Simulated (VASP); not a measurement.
Level of theory: modified Becke-Johnson potential (mBJ), VASP's PBE PAW potentials (set 64) (plane waves; VASP).

Input for VASP

KPOINTS:
```
Automatic mesh
0
Gamma
6 6 6
0 0 0
```

KPOINTS_OPT:
```
k-points along high-symmetry lines
15
Line-mode
Reciprocal
  0.000000   0.000000   0.000000 ! GAMMA
  0.500000   0.500000   0.000000 ! S

  0.000000   0.000000   0.000000 ! GAMMA
  0.000000   0.000000   0.500000 ! Z

  0.000000   0.000000   0.000000 ! GAMMA
  0.500000   0.000000   0.000000 ! X

  0.000000   0.000000   0.000000 ! GAMMA
  0.000000   0.500000   0.000000 ! Y

  0.000000   0.000000   0.000000 ! GAMMA
  0.500000   0.000000   0.500000 ! U

  0.000000   0.000000   0.000000 ! GAMMA
  0.000000   0.500000   0.500000 ! T

  0.500000   0.500000   0.000000 ! S
  0.500000   0.500000   0.500000 ! R

  0.000000   0.000000   0.500000 ! Z
  0.500000   0.500000   0.500000 ! R
```

**INCAR**
```
SYSTEM=SrTiO3
PREC=Accurate; ENCUT=520; LREAL=F
LASPH=T
EDIFF=1E-6; NELM=200; ALGO=Normal
LMAXMIX=4; LMIXTAU=T
ISMEAR=0; SIGMA=0.05
METAGGA=MBJ
ISIF=0
LWAVE=F; LCHARG=F; LORBIT=11
```

### POSCAR
```
SrTiO3
7.791550
  0.5000000023   0.0000000000   0.0000000000
  0.0000000000   0.5000000023   0.0000000000
  0.0000000000   0.0000000000   0.4998250690
Sr Ti O
1 1 3
Cartesian
  0.0000000000   0.0000000000   0.0000702813
  0.2500000012   0.2500000012   0.2494014266
  0.2500000012   0.0000000000   0.2522713588
  0.0000000000   0.2500000012   0.2522713588
  0.2500000012   0.2500000012   0.0021229382
```

POTCAR, in this order: Sr_sv Ti_sv O (PBE.64 set). Program: vasp_std. Read from the step before: WAVECAR.

The resulting files:

### OSZICAR
```
       N       E                     dE             d eps       ncg     rms          rms(c)
DAV:   1     0.216973644103E+03    0.21697E+03   -0.55223E+00  1984   0.218E+01    0.336E+00
DAV:   2     0.215654148020E+03   -0.13195E+01   -0.97629E+00  1952   0.309E+01    0.108E+01
DAV:   3     0.215402377275E+03   -0.25177E+00   -0.40779E-01  2960   0.446E+00    0.116E+01
DAV:   4     0.215417960133E+03    0.15583E-01   -0.95444E-02  2336   0.287E+00    0.121E+01
DAV:   5     0.215777363885E+03    0.35940E+00   -0.76883E-01  2280   0.615E+00    0.110E+01
DAV:   6     0.216297093083E+03    0.51973E+00   -0.10599E+00  2296   0.926E+00    0.895E+00
DAV:   7     0.217410970756E+03    0.11139E+01   -0.19830E-01  2808   0.447E+00    0.984E+00
DAV:   8     0.217538297351E+03    0.12733E+00   -0.59434E-01  2072   0.748E+00    0.110E+01
DAV:   9     0.218260534306E+03    0.72224E+00   -0.20854E-01  2584   0.431E+00    0.118E+01
DAV:  10     0.218472487823E+03    0.21195E+00   -0.94890E-02  2264   0.276E+00    0.115E+01
DAV:  11     0.218797866863E+03    0.32538E+00   -0.11584E-02  2480   0.788E-01    0.106E+01
DAV:  12     0.219693437969E+03    0.89557E+00   -0.10289E-01  2192   0.256E+00    0.885E+00
DAV:  13     0.220123554055E+03    0.43012E+00   -0.58211E-02  2352   0.187E+00    0.759E+00
DAV:  14     0.220346722873E+03    0.22317E+00   -0.41112E-02  2728   0.130E+00    0.648E+00
DAV:  15     0.220535819636E+03    0.18910E+00   -0.14790E-01  2160   0.342E+00    0.432E+00
DAV:  16     0.221397486254E+03    0.86167E+00   -0.11726E-01  2448   0.251E+00    0.202E+00
DAV:  17     0.221504800107E+03    0.10731E+00   -0.23894E-02  2936   0.124E+00    0.193E+00
DAV:  18     0.221606913511E+03    0.10211E+00   -0.20913E-02  2408   0.133E+00    0.109E+00
DAV:  19     0.221703069900E+03    0.96156E-01   -0.36294E-03  2768   0.391E-01    0.697E-01
DAV:  20     0.221732440820E+03    0.29371E-01   -0.67798E-04  2424   0.168E-01    0.576E-01
DAV:  21     0.221792181980E+03    0.59741E-01   -0.13437E-03  2632   0.240E-01    0.334E-01
DAV:  22     0.221829536531E+03    0.37355E-01   -0.83392E-04  2552   0.199E-01    0.264E-01
DAV:  23     0.221855110710E+03    0.25574E-01   -0.22257E-04  2584   0.156E-01    0.196E-01
DAV:  24     0.221872735886E+03    0.17625E-01   -0.65197E-04  2560   0.250E-01    0.671E-02
DAV:  25     0.221894014281E+03    0.21278E-01   -0.18331E-04  2728   0.931E-02    0.385E-02
DAV:  26     0.221908241282E+03    0.14227E-01   -0.37315E-05  2424   0.493E-02    0.677E-02
DAV:  27     0.221902134914E+03   -0.61064E-02   -0.96575E-06  2184   0.323E-02    0.303E-02
DAV:  28     0.221900059897E+03   -0.20750E-02   -0.20414E-06  1568   0.132E-02    0.136E-02
DAV:  29     0.221901130514E+03    0.10706E-02   -0.14057E-06  1296   0.103E-02    0.121E-02
DAV:  30     0.221900140941E+03   -0.98957E-03   -0.13745E-06  1496   0.133E-02    0.328E-03
DAV:  31     0.221898998698E+03   -0.11422E-02   -0.77988E-07  1128   0.647E-03    0.253E-03
DAV:  32     0.221899177361E+03    0.17866E-03   -0.25393E-07  1040   0.444E-03    0.184E-03
DAV:  33     0.221899466770E+03    0.28941E-03   -0.55894E-08  1024   0.220E-03    0.287E-03
DAV:  34     0.221899390911E+03   -0.75859E-04   -0.21143E-08  1032   0.112E-03    0.246E-03
DAV:  35     0.221899439953E+03    0.49042E-04   -0.18653E-08  1032   0.113E-03    0.332E-03
DAV:  36     0.221899088007E+03   -0.35195E-03   -0.49541E-08  1032   0.205E-03    0.285E-03
DAV:  37     0.221898604331E+03   -0.48368E-03   -0.11957E-08  1032   0.949E-04    0.124E-03
DAV:  38     0.221898435822E+03   -0.16851E-03   -0.73018E-09  1016   0.884E-04    0.757E-04
DAV:  39     0.221898377726E+03   -0.58096E-04   -0.24668E-09  1032   0.474E-04    0.580E-04
DAV:  40     0.221898348884E+03   -0.28842E-04   -0.13989E-09  1032   0.336E-04    0.322E-04
DAV:  41     0.221898245403E+03   -0.10348E-03   -0.12748E-09  1032   0.292E-04    0.890E-05
DAV:  42     0.221898209827E+03   -0.35576E-04   -0.52170E-10  1016   0.200E-04    0.587E-05
DAV:  43     0.221898197796E+03   -0.12031E-04   -0.30392E-10  1032   0.135E-04    0.359E-05
DAV:  44     0.221898196868E+03   -0.92746E-06   -0.16836E-10  1032   0.899E-05
   1 F= 0.22189820E+03 E0= 0.22189820E+03  d E =-.317221E-13
       N       E                     dE             ncg
       N       E                     dE             ncg
       N       E                     dE             ncg
```

### OUTCAR
```
------------------------ aborting loop because EDIFF is reached ----------------------------------------
  volume of cell :       59.11
      direct lattice vectors                 reciprocal lattice vectors
     3.895775018  0.000000000  0.000000000     0.256688334  0.000000000  0.000000000
     0.000000000  3.895775018  0.000000000     0.000000000  0.256688334  0.000000000
     0.000000000  0.000000000  3.894412016     0.000000000  0.000000000  0.256778172
 POSITION                                       TOTAL-FORCE (eV/Angst)
 -----------------------------------------------------------------------------------
      0.00000      0.00000      0.00055         0.000000      0.000000     -0.028490
      1.94789      1.94789      1.94322         0.000000     -0.000000      0.311251
      1.94789      0.00000      1.96558        -0.000000      0.000000     -0.051433
      0.00000      1.94789      1.96558         0.000000      0.000000     -0.051433
      1.94789      1.94789      0.01654         0.000000      0.000000     -0.179894
 -----------------------------------------------------------------------------------
    total drift:                                0.000000      0.000000      0.269725
  FREE ENERGIE OF THE ION-ELECTRON SYSTEM (eV)
  ---------------------------------------------------
  free  energy   TOTEN  =       221.8981968681 eV

  energy  without entropy=      221.8981968681  energy(sigma->0) =      221.89819687

     CMBJ =    1.0000

     CMBJA=   -0.0120

     CMBJB=    1.0230

     CMBJE=    0.5000

    CMBJ =    1.4097

 total charge

# of ion       s       p       d       tot
------------------------------------------
    1        2.013   6.620   0.166   8.799
    2        2.222   6.306   1.610  10.138
    3        1.629   3.653   0.000   5.283
    4        1.629   3.653   0.000   5.283
    5        1.630   3.654   0.000   5.283
--------------------------------------------------
tot          9.124  23.886   1.776  34.785
```
(Selected blocks of OUTCAR.)

### OUTCAR
```
 val. band max:        4.7549683194   @ k =   0.5000   0.5000   0.5000

 cond. band min:       7.6012618579   @ k =   0.0000   0.0000   0.0000


 Fermi energy:         4.9947282620

 k-point     1 :       0.0000    0.0000    0.0000
  band No.  band energies     occupation
      1     -52.7772      2.00000
      2     -28.5517      2.00000
      3     -28.2410      2.00000
      4     -28.2389      2.00000
      5     -28.2389      2.00000
      6     -13.7708      2.00000
      7     -13.0601      2.00000
      8     -13.0553      2.00000
      9     -10.4001      2.00000
     10     -10.4001      2.00000
     11     -10.3990      2.00000
     12       2.0957      2.00000
     13       2.0957      2.00000
     14       2.0973      2.00000
     15       3.6388      2.00000
     16       3.6388      2.00000
     17       3.6424      2.00000
     18       4.3309      2.00000
     19       4.3327      2.00000
     20       4.3327      2.00000
     21       7.6013      0.00000
     22       7.6092      0.00000
     23       7.6092      0.00000
     24       9.0762      0.00000

 k-point     2 :       0.1667    0.0000    0.0000
  band No.  band energies     occupation
      1     -52.7768      2.00000
      2     -28.5555      2.00000
      3     -28.2517      2.00000
      4     -28.2404      2.00000
      5     -28.2383      2.00000
      6     -13.7611      2.00000
      7     -13.0532      2.00000
      8     -13.0127      2.00000
      9     -10.3908      2.00000
     10     -10.3898      2.00000
     11     -10.3022      2.00000
     12       1.7247      2.00000
     13       2.0914      2.00000
     14       2.0933      2.00000
     15       3.3840      2.00000
     16       3.3883      2.00000
     17       3.4786      2.00000
     18       3.6692      2.00000
     19       4.2071      2.00000
     20       4.2093      2.00000
     21       7.6425      0.00000
     22       8.0596      0.00000
     23       8.0605      0.00000
     24       9.0848      0.00000
...
```

mBJ is a potential without an energy functional, so only the levels count.

The compound is SrTiO3 in the perovskite structure, here with a slight polar distortion along z (space group P4mm) away from the ideal cubic form. The real compound is cubic at room temperature and distorts at low temperature by rotations of its octahedra, which this five-atom cell can't hold. This cell is a film held at an in-plane strain of +0 % and +0 %.
